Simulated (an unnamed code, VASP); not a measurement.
## CoCl3: VASP beside the unnamed code

One calculation is typed for both programs; each brings its own data sets. How far apart do they land? The cell is taken from a series of runs on this material, whose earlier steps may have relaxed, scaled, displaced or heated it; both programs get it as it stands.

Calculated with the unnamed code; plane waves, with VASP 6.6.1 beside it; PBEsol.

### Step 1. The starting structure

The cell holds 8 atoms: 2 Co and 6 Cl. Its edges and angles: a = 5.691 Å, b = 5.691 Å, c = 29.299 Å, α = 90.0°, β = 90.0°, γ = 120.0°. Vacuum lies along c.

### Step 2. VASP: single point, PBEsol

With cell and atoms fixed, the geometry can't cause a difference; cores, projectors, grids and the points listed under the comparison can.

Lines of VASP's logs that name or quote its potential files are left out.

INCAR

```
SYSTEM = CoCl3
PREC = Accurate
ENCUT = 520
EDIFF = 1E-06
NELM = 120
ISMEAR = 0
SIGMA = 0.08
LREAL = .FALSE.
ALGO = Normal
GGA = PS
NBANDS = 38
LASPH = .TRUE.
LORBIT = 11
LWAVE = .FALSE.
LCHARG = .FALSE.
ISIF = 2
LDIPOL = .TRUE.
IDIPOL = 3
DIPOL = 0.5 0.5 0.32
LVHAR = .TRUE.
GGA_COMPAT = .FALSE.
EFERMI = MIDGAP
NELMDL = -8
KPAR = 2
```

POSCAR

```
CoCl3
1.0
    4.6466444700     -2.3233222400      2.3233222400
   -2.3233222400     -2.3233222400     -4.6466444700
   16.9159010100     16.9159010100    -16.9159010100
Co Cl
2 6
Direct
    0.3333333333      0.6666666667      0.3199677807
    0.6666666666      0.3333333334      0.3199677807
    0.3572419695      0.0000000000      0.3624162738
    1.0000000000      0.3572419695      0.3624162738
    0.6427580305      0.6427580305      0.3624162738
    0.6427580305      0.0000000000      0.2775192876
    1.0000000000      0.6427580305      0.2775192876
    0.3572419695      0.3572419695      0.2775192876
```

KPOINTS

```
Automatic mesh
0
Gamma
6 6 1
0 0 0
```

PAW data sets: Co and Cl (PBE family, release 64).

Run with:

```bash
> mpirun -np 2 vasp_std
```

Numbers of over 12 decimals in the logs are rounded to 6 here.

The log of the run:

```text
[banner, memory and clock lines left out]
running    2 mpi-ranks, on    1 nodes
 distrk:  each k-point on    1 cores,    2 groups
 distr:  one band on    1 cores,    1 groups

 POSCAR found type information on POSCAR CoCl
 POSCAR found :  2 types and       8 ions
|                                                                             |
|               ----> ADVICE to this user running VASP <----                  |
|                                                                             |
|     You enforced a specific xc type in the INCAR file but a different       |
|     [... a line on the potential file left out ...]
|     I HOPE YOU KNOW WHAT YOU ARE DOING!                                     |
|                                                                             |

 LDA part: xc-table for (Slater+PW92), standard interpolation
 POSCAR, INCAR and KPOINTS ok, starting setup
 FFT: planning ... GRIDC
 FFT: planning ... GRID_SOFT
 FFT: planning ... GRID
 WAVECAR not read
 entering main loop
       N       E                     dE             d eps       ncg     rms          rms(c)
DAV:   1     0.570159840879E+03    0.57016E+03   -0.19400E+04   532   0.114E+03
DAV:   2     0.994115275252E+02   -0.47075E+03   -0.44987E+03   752   0.262E+02
DAV:   3    -0.310850213112E+02   -0.13050E+03   -0.12793E+03   640   0.139E+02
DAV:   4    -0.375413927534E+02   -0.64564E+01   -0.64183E+01   568   0.417E+01
DAV:   5    -0.377661385893E+02   -0.22475E+00   -0.22467E+00   766   0.861E+00
DAV:   6    -0.377702597650E+02   -0.41212E-02   -0.41204E-02   672   0.104E+00
DAV:   7    -0.377704117857E+02   -0.15202E-03   -0.15202E-03   816   0.190E-01
DAV:   8    -0.377704131948E+02   -0.14091E-05   -0.14054E-05   678   0.181E-02    0.240E+01
DAV:   9    -0.452019296361E+02   -0.74315E+01   -0.74392E+01   704   0.114E+02    0.370E+01
DAV:  10    -0.322835639261E+02    0.12918E+02   -0.20240E+01   610   0.104E+02    0.904E+00
DAV:  11    -0.327447336102E+02   -0.46117E+00   -0.90542E+00   724   0.201E+01    0.466E+00
DAV:  12    -0.326567430844E+02    0.87991E-01   -0.35833E-01   734   0.911E+00    0.176E+00
DAV:  13    -0.326553650420E+02    0.13780E-02   -0.43990E-02   766   0.155E+00    0.107E+00
DAV:  14    -0.326523691705E+02    0.29959E-02   -0.13508E-02   808   0.170E+00    0.194E-01
[...]
DAV:  21    -0.326526940485E+02   -0.52870E-04   -0.10156E-06   410   0.696E-03    0.322E-03
DAV:  22    -0.326527418160E+02   -0.47767E-04   -0.13032E-06   424   0.484E-03    0.165E-03
DAV:  23    -0.326527502468E+02   -0.84309E-05   -0.17184E-07   362   0.219E-03    0.130E-03
DAV:  24    -0.326527637049E+02   -0.13458E-04   -0.27280E-07   372   0.210E-03    0.103E-03
DAV:  25    -0.326527681820E+02   -0.44771E-05   -0.63465E-08   362   0.251E-03    0.305E-04
DAV:  26    -0.326527711541E+02   -0.29721E-05   -0.38794E-08   326   0.135E-03    0.438E-04
DAV:  27    -0.326527722490E+02   -0.10949E-05    0.60292E-09   338   0.780E-04    0.260E-04
DAV:  28    -0.326527729323E+02   -0.68328E-06    0.19415E-08   344   0.849E-04
   1 F= -.32652773E+02 E0= -.32652773E+02  d E =-.499390E-24
```

Hardware: 2 MPI ranks of Intel Xeon Platinum 8259CL at 2.50GHz (Skylake/Cascade Lake), shared host.

Parts of OUTCAR (step 2):

```text
ion  position               nearest neighbor table
   1  0.333  0.667  0.320-   7 2.21   3 2.21   8 2.21   5 2.21   6 2.21   4 2.21
   2  0.667  0.333  0.320-   8 2.21   5 2.21   6 2.21   4 2.21   7 2.21   3 2.21
   3  0.357  0.000  0.362-   1 2.21   2 2.21
   4  0.000  0.357  0.362-   2 2.21   1 2.21
   5  0.643  0.643  0.362-   2 2.21   1 2.21
   6  0.643  0.000  0.278-   2 2.21   1 2.21
   7  0.000  0.643  0.278-   1 2.21   2 2.21
   8  0.357  0.357  0.278-   2 2.21   1 2.21

  LATTYP: Found a hexagonal cell.
 ALAT       =     5.6909539879
 C/A-ratio  =     5.1483811093

 Subroutine GETGRP returns: Found 12 space group operations
 (whereof  6 operations were pure point group operations)

The static configuration has the point symmetry C_3v.
 The point group associated with its full space group is D_3d.

 Found      7 irreducible k-points:

   k-points           NKPTS =      7   k-points in BZ     NKDIM =      7   number of bands    NBANDS=     38

   dimension x,y,z NGX =    42 NGY =   42 NGZ =  224
   dimension x,y,z NGXF=    84 NGYF=   84 NGZF=  448

   ENCUT  =  520.0 eV  38.22 Ry    6.18 a.u.  10.58 10.58 54.48*2*pi/ulx,y,z

   NELECT =      60.0000    total number of electrons

 k-points in reciprocal lattice and weights: Automatic mesh
   0.00000000  0.00000000  0.00000000       0.028
   0.16666667  0.00000000  0.00000000       0.167
   0.33333333  0.00000000  0.00000000       0.167
   0.50000000  0.00000000  0.00000000       0.083
   0.16666667  0.16666667  0.00000000       0.167
   0.33333333  0.16666667  0.00000000       0.333
   0.33333333  0.33333333  0.00000000       0.056

 dipolmoment           0.000003      0.000003     -0.000003 electrons x Angstroem

 average (electrostatic) potential at core
       1 -92.7074       2 -92.7074       3-100.1082       4-100.1082       5-100.1082
       6-100.1082       7-100.1082       8-100.1082

 E-fermi :  -4.0476

 k-point     1 :       0.0000    0.0000    0.0000
  band No.  band energies     occupation
    ...
     26      -5.1904      2.00000
     27      -5.1904      2.00000
     28      -5.0615      2.00000
     29      -4.8327      2.00000
     30      -4.8327      2.00000
     31      -3.4754      0.00000
     32      -3.4754      0.00000
     33      -3.0609      0.00000
     34      -3.0609      0.00000
     35       1.1608      0.00000
    ...

 k-point     2 :       0.1667    0.0000    0.0000
  band No.  band energies     occupation
    ...
     26      -5.1613      2.00000
     27      -5.1179      2.00000
     28      -4.9930      2.00000
     29      -4.8313      2.00000
     30      -4.7672      2.00000
     31      -3.4661      0.00000
     32      -3.4445      0.00000
     33      -3.2195      0.00000
     34      -3.1029      0.00000
     35       1.3828      0.00000
    ...

 k-point     3 :       0.3333    0.0000    0.0000
  band No.  band energies     occupation
    ...
     26      -5.1587      2.00000
     27      -5.1353      2.00000
     28      -4.9502      2.00000
     29      -4.8299      2.00000
     30      -4.6521      2.00000
     31      -3.4352      0.00000
     32      -3.4117      0.00000
     33      -3.3324      0.00000
     34      -3.2226      0.00000
     35       1.9521      0.00000
    ...

  Total       -0.1729705     -0.1729705     -0.1729705      0.0123434     -0.0123434     -0.0123434
  in kB       -0.3372298     -0.3372298     -0.3372298      0.0240652     -0.0240652     -0.0240652
  external PRESSURE =      -0.3372298 kB  Pullay stress =       0.0000000 kB

  energy-cutoff  :      520.00
  volume of cell :      821.78
      direct lattice vectors                 reciprocal lattice vectors
     4.646644470 -2.323322240  2.323322240     0.143472708 -0.143472708  0.000000000
    -2.323322240 -2.323322240 -4.646644470     0.000000000 -0.143472708 -0.143472708
    16.915901010 16.915901010-16.915901010     0.019705325  0.019705325 -0.019705325

 POSITION                                       TOTAL-FORCE (eV/Angst)
 -----------------------------------------------------------------------------------
      5.41254      3.08922     -7.73587        -0.000000     -0.000000     -0.000000
      7.73587      3.08922     -5.41254        -0.000000     -0.000000     -0.000000
      7.79057      5.30061     -5.30061         0.002590     -0.010594      0.010594
      5.30061      5.30061     -7.79057        -0.010594     -0.010594     -0.002590
      7.62393      3.14393     -7.62393        -0.010594      0.002590      0.010594
      7.68116      3.20115     -3.20115        -0.002590      0.010594     -0.010594
      3.20115      3.20115     -7.68116         0.010594      0.010594      0.002590
      5.52448      3.03451     -5.52448         0.010594     -0.002590     -0.010594
 -----------------------------------------------------------------------------------
    total drift:                                0.000237      0.000238     -0.000237

  FREE ENERGIE OF THE ION-ELECTRON SYSTEM (eV)
  ---------------------------------------------------
  free  energy   TOTEN  =       -32.6527729323 eV

  energy  without entropy=      -32.6527729323  energy(sigma->0) =      -32.65277293

 vacuum level on the upper side and lower side of the slab         1.796         1.796

 total charge
# of ion       s       p       d       tot
------------------------------------------
    1        0.404   0.579   7.337   8.319
    2        0.404   0.579   7.337   8.319
    3        1.599   3.450   0.000   5.048
    4        1.599   3.450   0.000   5.048
    5        1.599   3.450   0.000   5.048
    6        1.599   3.450   0.000   5.048
    7        1.599   3.450   0.000   5.048
    8        1.599   3.450   0.000   5.048
--------------------------------------------------
tot         10.399  21.855  14.673  46.927

[... 3 further parts left out ...]
```

This run has no spin polarisation, so a moment on Co, if there is one, isn't seen.

### Step 3. The unnamed code: single point, PBEsol

The unnamed code runs on its default PAW (the set named soft_2) files.

The same cell, functional, mesh and smearing now go to the unnamed code, which takes its cutoff from its data sets.

input.yaml

```yaml
crystal:
  lattice:
    - [4.64664447, -2.32332224, 2.32332224]
    - [-2.32332224, -2.32332224, -4.64664447]
    - [16.91590101, 16.91590101, -16.91590101]
  atoms:
    - { symbol: Co, position: [0.3333333333, 0.6666666667, 0.3199677807] }
    - { symbol: Co, position: [0.6666666667, 0.3333333333, 0.3199677807] }
    - { symbol: Cl, position: [0.3572419695, 0.0, 0.3624162738] }
    - { symbol: Cl, position: [0.0, 0.3572419695, 0.3624162738] }
    - { symbol: Cl, position: [0.6427580305, 0.6427580305, 0.3624162738] }
    - { symbol: Cl, position: [0.6427580305, 0.0, 0.2775192876] }
    - { symbol: Cl, position: [0.0, 0.6427580305, 0.2775192876] }
    - { symbol: Cl, position: [0.3572419695, 0.3572419695, 0.2775192876] }
  periodic: [true, true, false]
kpoints:
  mp_grid: { grid: [6, 6, 1] }
  band_path:
    path:
      - [0.0, 0.0, 0.0]
      - [0.5, 0.0, 0.0]
      - [0.33333333, 0.33333333, 0.0]
      - [0.0, 0.0, 0.0]
    npoints: 10
hamiltonian:
  xc: pbesol
scf:
  occupations: { method: gaussian, width: 0.08 }
  n_extra_bands: 24
  max_iter: 150
  lower_state_search: "off"
output:
  eigenvalues: true
  forces: true
  stress: true
  fatbands: true
  write_density: true
  write_potential: true
  elf: true
  volumetric_format: npy
```

Run with:

```bash
> dft run input.yaml --threads 8 --pin off --max-ram 14745MiB --backend cpu --events-out ev --progress --plain --runs-dir out
```

The log of the run:

```text
Warning: crystal.periodic: the lattice vector that does not repeat stood 1e-7° off the slab's normal, 29.299 Å along it as the deck builds it. The run solves the slab on a vector along the normal, 29.299 Å long, with every atom where it was (on the deck's vector they left 26.81 Å outside them, and the widest stretch free of ions among them is 1.24 Å). A fractional position that the run reports is one of the run's cel [...]
crystal.periodic: the lattice vector that does not repeat stood 1e-7° off the slab's normal, 29.299 Å along it as the deck builds it. The run solves the slab on a vector along the normal, 29.299 Å long, with every atom where it was (on the deck's vector they left 26.81 Å outside them, and the widest stretch free of ions among them is 1.24 Å). A fractional position that the run reports is one of the run's cell, which  [...]
scf.n_extra_bands = 24 over 38 filled bands (N_el = 76.0): the run solves 62 bands
Engine: dft, aarch64-unknown-linux-gnu
Pseudopotentials: kind: paw
Pseudopotential: Co, paw, valence charge 17, recommended cutoff 420 eV (normal), Co.paw
Pseudopotential: Cl, paw, valence charge 7, recommended cutoff 420 eV (normal), Cl.paw
Functional definition: PBEsol
  exchange = pbesol_x
  correlation = pbesol_c
Crystal: 8 atoms, lattice volume = 821.782 Å³
Basis set: ecut = 420 eV, 16153 PW (Γ), exchange–correlation on 80×80×400 points (8 copies of the dense FFT grid, shifted against one another)
Bands: 62, of which v1, the nominal top of the filled ones, is band 38 counted from 1 (37 counted from 0)
Symmetry: 12 space group operations
Space group: P-31m (ITA 162), of the structure as read, at distance tolerance 9.4e-5 Å
k-points: 7 of 36
Non-local potential: Co, projectors of the file, l = 0: 3, l = 1: 2, l = 2: 3, l = 3: 1
Non-local potential: Cl, projectors of the file, l = 0: 2, l = 1: 2, l = 2: 2
PAW form: soft (Blöchl's): semilocal exchange-correlation on the pseudo side does not see the compensation charge
PAW frozen core: Co, regenerated for the run's functional, and the local potential with it (the file was generated under x = pbe(κ = 0.804, μ = 0.219515), c = pbe(β = 0.066725))
PAW frozen core: Cl, regenerated for the run's functional, and the local potential with it (the file was generated under x = pbe(κ = 0.804, μ = 0.219515), c = pbe(β = 0.066725))
PAW one-centre angular grid: Co, 590 points (default); XC on 64 Gauss nodes
PAW one-centre angular grid: Cl, 110 points (default); XC on 64 Gauss nodes
Initial density: superposition of atomic densities (neutral atoms: chi_scale 0, normalization atom), corrected by the library's trained network
Initial wavefunctions: pseudopotential atomic-orbital guess
Functional: x = pbesol(κ = 0.804, μ = 0.123457), c = pbesol(β = 0.046)
SCF iter   1: F=—  HF=-16556.052101 eV  |F-HF|=—  |Δ(HF+E_count)|=         —  Δρ=3.49e-3  dr2=1.88e-1  ethr=1.77e-3  ⟨swp⟩=13.0  Hψ=3286  notcnv=0  defer=67
preconditioner: auto → Resta (q_TF=auto, 1.835 Å⁻¹)  ε∞=1.6  [insulator: Δε(μ)=1.172 eV  Ē_g=12.622 eV  σ=0.080 eV  W_gap=1.00  n_scr=94 (ndim 8)  ℏωp=10.0 eV  f_vac=0.788  D(μ)=0.00/eV (n_scr^D=0)  ε∞_Penn≈1.6  vacuum switching on, ρ_ref=1.2e-2 e/Å³]
SCF iter   2: F=—  HF=-16556.113362 eV  |F-HF|=—  |Δ(HF+E_count)|=   6.13e-2  Δρ=1.15e-2  dr2=8.70e-1  ethr=2.47e-4  ⟨swp⟩=3.0  Hψ=864  notcnv=0  defer=130  recentre
SCF iter   3: F=—  HF=-16556.031998 eV  |F-HF|=—  |Δ(HF+E_count)|=   8.14e-2  Δρ=2.15e-3  dr2=6.45e-2  ethr=2.47e-4  ⟨swp⟩=2.6  Hψ=562  notcnv=0  defer=130
SCF iter   4: F=—  HF=-16556.025236 eV  |F-HF|=—  |Δ(HF+E_count)|=   6.76e-3  Δρ=6.12e-4  dr2=2.70e-3  ethr=8.49e-5  ⟨swp⟩=1.0  Hψ=504  notcnv=0  defer=130
SCF iter   5: F=—  HF=-16556.026409 eV  |F-HF|=—  |Δ(HF+E_count)|=   1.17e-3  Δρ=1.79e-4  dr2=2.90e-4  ethr=3.56e-6  ⟨swp⟩=3.4  Hψ=767  notcnv=0  defer=130
SCF iter   6: F=—  HF=-16556.026348 eV  |F-HF|=—  |Δ(HF+E_count)|=   6.19e-5  Δρ=6.57e-5  dr2=5.28e-5  ethr=3.81e-7  ⟨swp⟩=3.6  Hψ=787  notcnv=0  defer=130
SCF iter   7: F=—  HF=-16556.026218 eV  |F-HF|=—  |Δ(HF+E_count)|=   1.29e-4  Δρ=2.16e-5  dr2=2.59e-6  ethr=6.95e-8  ⟨swp⟩=2.3  Hψ=441  notcnv=0  defer=130
SCF iter   8: F=—  HF=-16556.026219 eV  |F-HF|=—  |Δ(HF+E_count)|=   1.21e-6  Δρ=8.20e-6  dr2=2.92e-7  ethr=3.40e-9  ⟨swp⟩=2.6  Hψ=543  notcnv=0  defer=130
SCF iter   9: F=-16556.026219 eV  HF=-16556.026219 eV  |F-HF|=2.43e-9  |Δ(HF+E_count)|=   7.03e-8  Δρ=1.19e-6  dr2=5.05e-9  ethr=1.32e-10  ⟨swp⟩=34.1  Hψ=5623  notcnv=0
SCF 1 converged in 9 iterations: F = -16556.026219 eV  dr2 = 5.05e-9
  greatest PAW one-centre occupation: 1.000 electrons in one spin orbital (limit 2), on the Co atom at site 1 (counted from 0), in its partial waves of l = 1
NSCF: frozen V_eff on 31 k-points
SCF converged after 9 iterations
Free energy (F): -16556.026219 eV
Harris-Foulkes:  -16556.026219 eV  (|F-HF|=2.43e-9)
Internal energy: -16556.026219 eV  (E = F + TS)
E sigma→0 (E₀):  -16556.026219 eV
Fermi energy:    -5.831769 eV
--- Per-component energies (eV) ---
  E_band       = -1872.874637
  E_kinetic    = 1869.235696
  E_local      = -124444.029198  (includes V_loc(G=0)·N_el)
  E_nonlocal   = 1087.182850
  E_hartree    = 60849.438400
  E_xc         = -948.161950
  E_vxc        = -1133.136136  (∫ρ·V_xc dr)
  E_paw        = -6812.520422  (= ΣΔE_a)
  E_vpaw       = -951.001002  (= ΣTr[D̂ρ^β])
  E_aug_tail   = 0.000726  (compensation charges beyond the density's cutoff)
  E_ewald      = 51841.980248
  E_core_change = 0.847431  (= ΣΔE_core)
  E_smearing   = -0.000000  (= −TS)
  E_closure    = -0.000000  (closes the sum)
  Σ components = -16556.026219   (vs F -16556.026219, Δ=0.00e0)
--- Forces (eV/Å), atoms counted from 1 ---
  atom   1  Co     0.00000000     0.00000000     0.00000000
  atom   2  Co    -0.00000000    -0.00000000    -0.00000000
  atom   3  Cl     0.00267507    -0.00195648     0.00195648
  atom   4  Cl    -0.00195648    -0.00195648    -0.00267507
  atom   5  Cl    -0.00195648     0.00267507     0.00195648
  atom   6  Cl    -0.00267507     0.00195648    -0.00195648
  atom   7  Cl     0.00195648     0.00195648     0.00267507
  atom   8  Cl     0.00195648    -0.00267507    -0.00195648
  max |Σ_I F_I| component: 6.07e-18 eV/Å
--- 2D stress c σ (N/m, compression-positive) ---
       -0.002138       0.001069      -0.001069
        0.001069      -0.002138      -0.001069
       -0.001069      -0.001069      -0.002138
  P = ½ c Tr σ = -0.0032 N/m
--- Band table (eV; the first three rows and the last of 7) ---
  k-point 0: bands = [... 34 lower, -6.9798, -6.8491, -6.6189, -6.6189, -5.2564, -5.2564, -4.8427, -4.8427, ... 20 higher]
  k-point 1: bands = [... 34 lower, -6.9072, -6.7790, -6.6189, -6.5545, -5.2471, -5.2257, -5.0014, -4.8848, ... 20 higher]
  k-point 2: bands = [... 34 lower, -6.9244, -6.7351, -6.6165, -6.4392, -5.2161, -5.1935, -5.1140, -5.0044, ... 20 higher]
  k-point 6: bands = [... 34 lower, -6.7870, -6.7219, -6.5991, -6.5991, -5.2413, -5.1304, -5.1304, -4.8644, ... 20 higher]
  ° read free of the cell's end (the report's vacuum.weakly_bound_levels)
```

It took 20 s on 8 threads of Arm Neoverse V2, shared host; peak memory 2.4 GiB.

In the SCF lines HF is the Harris–Foulkes energy and dr2 the Hartree energy of the density residual, in eV; the loop may stop once dr2 is under the threshold and the program's other checks hold. Hψ counts applications of the Hamiltonian.

### Step 4. Comparison

Known differences besides the potentials themselves: the unnamed code cuts the interaction across the vacuum, VASP repeats the sheet with a dipole correction (LDIPOL); the data sets hold 76 valence electrons in the unnamed code (on its default PAW (the set named soft_2) files) and 60 in VASP; the cutoff is 420 eV in the unnamed code and 520 eV in VASP; the unnamed code makes its cores anew for this functional, VASP keeps those of its PBE data sets. Total energies have different zeros and are not compared.

Both answers:

```tsv
quantity	unnamed code	VASP	difference
gap on the k mesh (eV)	1.150	1.144	+0.006
```

The largest component of a force difference here is 9 meV/Å. A gap on the mesh is an upper bound, since the band edges may lie between its points. Where the cell holds vacuum, a pressure given here is an average over it and none of the material.

### Step 5. Summary of results

```json
{"difference in gap on the k mesh (single point, PBEsol)": "0.0057 eV", "r.m.s. force difference (single point, PBEsol)": "6.1 meV/Å"}
```

In words: The r.m.s. force difference is 6.1 meV/Å (single point, PBEsol), within the 12 meV/Å picked in this series as the mark of a large difference. The data sets hold unlike numbers of valence electrons (76 in the unnamed code and 60 in VASP), so part of the differences may come from the potentials. How closely two codes agree says nothing of how well the functional describes the real material.

[Lines on the potential files, build, host, timing and source positions are cut from VASP's logs without a mark.]

[Logs are printed without paths, hosts, clocks, repeated set-up lines and the standing remarks that a program may print on its own settings, such as how far it seeks lower states.]

[Hosts, paths, dates, database ids (printed as entryN), source tags and the programs' standing remarks are cut or masked in the printed files.]

[VASP runs that did not converge can be left out without a line of their own.]
